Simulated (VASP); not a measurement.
Level of theory: PBEsol GGA, VASP's PBE PAW potentials (set 64) (plane waves; VASP).

VASP ran on this input.

**KPOINTS**
```
Automatic mesh
0
G
  2 5 5
0 0 0
```

**POSCAR**
```
GeSe
1.0
 10.7851672709   0.0000000000   0.0000000000
  0.0000000000   3.8733698888   0.0000000000
  0.0000000000   0.0000000000   4.1968123225
Ge Se
4 4
Cart
  1.3034977053   0.9683424722   0.4187075768
  9.4816695656   2.9050274166   3.7781047457
  4.0890859302   2.9050274166   2.5171137381
  6.6960813407   0.9683424722   1.6796985844
  9.2320404854   0.9683424722   2.0797153718
  1.5531267855   2.9050274166   2.1170969507
  6.9457104210   2.9050274166   4.1781215330
  3.8394568499   0.9683424722   0.0186907895
```

**INCAR**
```
SYSTEM = GeSe
PREC = Accurate; ENCUT = 400; LREAL = F
LASPH = T
EDIFF = 1E-6; NELM = 100; ALGO = Normal
LMAXMIX = 4
ISMEAR = 0; SIGMA = 0.05
GGA = PS
IBRION = 2; NSW = 60; ISIF = 3
EDIFFG = -0.02
LWAVE = F; LCHARG = F
```

POTCAR, in this order: Ge_d Se (PBE.64 set). Program: vasp_std.

The resulting files:

**OSZICAR**
```
       N       E                     dE             d eps       ncg     rms          rms(c)
DAV:   1     0.830851766986E+03    0.83085E+03   -0.31705E+04  2216   0.315E+03
DAV:   2     0.125859844446E+03   -0.70499E+03   -0.67761E+03  1728   0.906E+02
DAV:   3    -0.258057836205E+02   -0.15167E+03   -0.14533E+03  2048   0.214E+02
DAV:   4    -0.370228111045E+02   -0.11217E+02   -0.11103E+02  2104   0.661E+01
DAV:   5    -0.372988781403E+02   -0.27607E+00   -0.27580E+00  1968   0.116E+01    0.688E+00
DAV:   6    -0.369830918161E+02    0.31579E+00   -0.59112E-01  2432   0.480E+00    0.423E+00
DAV:   7    -0.369523238719E+02    0.30768E-01   -0.26777E-01  2280   0.215E+00    0.849E-01
DAV:   8    -0.369470979479E+02    0.52259E-02   -0.34595E-02  2328   0.145E+00    0.208E-01
DAV:   9    -0.369472504248E+02   -0.15248E-03   -0.33264E-03  2024   0.367E-01    0.746E-02
DAV:  10    -0.369472668865E+02   -0.16462E-04   -0.24838E-04  2056   0.836E-02    0.310E-02
DAV:  11    -0.369472756729E+02   -0.87864E-05   -0.36158E-05  2320   0.442E-02    0.881E-03
DAV:  12    -0.369472727285E+02    0.29444E-05   -0.10992E-05  1992   0.213E-02    0.322E-03
DAV:  13    -0.369472726727E+02    0.55790E-07   -0.11001E-06  1200   0.816E-03
   1 F= -.36947273E+02 E0= -.36947273E+02  d E =-.369473E+02
       N       E                     dE             d eps       ncg     rms          rms(c)
DAV:   1    -0.369592848527E+02   -0.12012E-01   -0.25897E-01  2296   0.404E+00    0.634E-01
DAV:   2    -0.369523029800E+02    0.69819E-02   -0.23725E-02  2240   0.191E+00    0.360E-01
DAV:   3    -0.369483962927E+02    0.39067E-02   -0.65592E-03  2256   0.929E-01    0.727E-02
DAV:   4    -0.369485340406E+02   -0.13775E-03   -0.29296E-03  1896   0.511E-01    0.337E-02
DAV:   5    -0.369485135849E+02    0.20456E-04   -0.13969E-04  2176   0.122E-01    0.142E-02
DAV:   6    -0.369485126888E+02    0.89610E-06   -0.12047E-05  2144   0.287E-02    0.527E-03
DAV:   7    -0.369485125697E+02    0.11916E-06   -0.27551E-06  1400   0.207E-02
   2 F= -.36948513E+02 E0= -.36948513E+02  d E =-.123990E-02
       N       E                     dE             d eps       ncg     rms          rms(c)
DAV:   1    -0.369487106695E+02   -0.19798E-03   -0.46107E-03  2328   0.531E-01    0.846E-02
DAV:   2    -0.369485850143E+02    0.12566E-03   -0.40524E-04  2232   0.269E-01    0.482E-02
DAV:   3    -0.369485157313E+02    0.69283E-04   -0.13227E-04  2248   0.127E-01    0.956E-03
DAV:   4    -0.369485170058E+02   -0.12745E-05   -0.48407E-05  1904   0.676E-02    0.449E-03
DAV:   5    -0.369485163851E+02    0.62065E-06   -0.15704E-06  1056   0.143E-02
   3 F= -.36948516E+02 E0= -.36948516E+02  d E =-.124371E-02
       N       E                     dE             d eps       ncg     rms          rms(c)
DAV:   1    -0.369485438408E+02   -0.26835E-04   -0.58449E-04  2280   0.191E-01    0.304E-02
DAV:   2    -0.369485277899E+02    0.16051E-04   -0.54948E-05  2224   0.974E-02    0.173E-02
DAV:   3    -0.369485188754E+02    0.89144E-05   -0.15984E-05  2248   0.440E-02    0.339E-03
DAV:   4    -0.369485192760E+02   -0.40055E-06   -0.59260E-06  1640   0.235E-02
   4 F= -.36948519E+02 E0= -.36948519E+02  d E =-.124660E-02
       N       E                     dE             d eps       ncg     rms          rms(c)
DAV:   1    -0.369485246690E+02   -0.57935E-05   -0.14636E-04  2304   0.938E-02    0.151E-02
DAV:   2    -0.369485207880E+02    0.38810E-05   -0.13659E-05  2064   0.491E-02    0.863E-03
DAV:   3    -0.369485185055E+02    0.22825E-05   -0.37616E-06  1504   0.227E-02    0.156E-03
DAV:   4    -0.369485185015E+02    0.39781E-08   -0.18185E-06   984   0.133E-02
   5 F= -.36948519E+02 E0= -.36948518E+02  d E =-.124583E-02
       N       E                     dE             d eps       ncg     rms          rms(c)
DAV:   1    -0.369489636690E+02   -0.44516E-03   -0.50903E-02  1984   0.118E+00    0.126E-01
DAV:   2    -0.369488925212E+02    0.71148E-04   -0.19438E-03  2352   0.506E-01    0.759E-02
DAV:   3    -0.369487581680E+02    0.13435E-03   -0.15988E-04  2784   0.158E-01    0.197E-02
DAV:   4    -0.369487620378E+02   -0.38698E-05   -0.11860E-04  2232   0.725E-02    0.575E-03
DAV:   5    -0.369487621418E+02   -0.10400E-06   -0.64765E-06  1792   0.266E-02
   6 F= -.36948762E+02 E0= -.36948762E+02  d E =-.243640E-03
```

### OUTCAR
```
------------------------ aborting loop because EDIFF is reached ----------------------------------------
  FORCE on cell =-STRESS in cart. coord.  units (eV):
  Direction    XX          YY          ZZ          XY          YZ          ZX
  --------------------------------------------------------------------------------------
  Total        0.1349687     -0.0249520      0.0978264      0.0000000     -0.0000000      0.0000000
  in kB        1.2295943     -0.2273183      0.8912197      0.0000000     -0.0000000      0.0000000
  external PRESSURE =       0.6311652 kB  Pullay stress =       0.0000000 kB
  volume of cell :      175.87
      direct lattice vectors                 reciprocal lattice vectors
    10.762510913  0.000000000  0.000000000     0.092915121  0.000000000  0.000000000
     0.000000000  3.879911857  0.000000000     0.000000000  0.257737814 -0.000000000
     0.000000000  0.000000000  4.211591913     0.000000000 -0.000000000  0.237439909
  FREE ENERGIE OF THE ION-ELECTRON SYSTEM (eV)
  ---------------------------------------------------
  free  energy   TOTEN  =       -36.9487621418 eV

  energy  without entropy=      -36.9487621396  energy(sigma->0) =      -36.94876214

 reached required accuracy - stopping structural energy minimisation
```
(Selected blocks of OUTCAR.)

File CONTCAR:
```
GeSe
   1.00000000000000
    10.7625109134098835    0.0000000000000000    0.0000000000000000
     0.0000000000000000    3.8799118566615993    0.0000000000000000
     0.0000000000000000    0.0000000000000000    4.2115919126789052
  Ge              Se
     4     4
Direct
     0.1210624759804631    0.2500000000000000    0.1000404626193243
     0.8789375240195370    0.7500000000000000    0.8999595373806757
     0.3789375240195369    0.7500000000000000    0.6000404626193243
     0.6210624759804630    0.2500000000000000    0.3999595373806757
     0.8558647659645476    0.2500000000000000    0.4956261746026300
     0.1441352340354524    0.7500000000000000    0.5043738253973701
     0.6441352340354524    0.7500000000000000    0.9956261746026299
     0.3558647659645476    0.2500000000000000    0.0043738253973700
```

Without a dispersion term in the relaxation, distances and binding between the weakly bound layers, chains or molecules are unreliable, and so is what depends on them.

The structure comes from a computed database's GeSe entry (Pnma); how it stands against other phases isn't given here. This run relaxes it. Symmetry was kept, so distortions that lower it aren't found. The start is the result of an earlier pass.
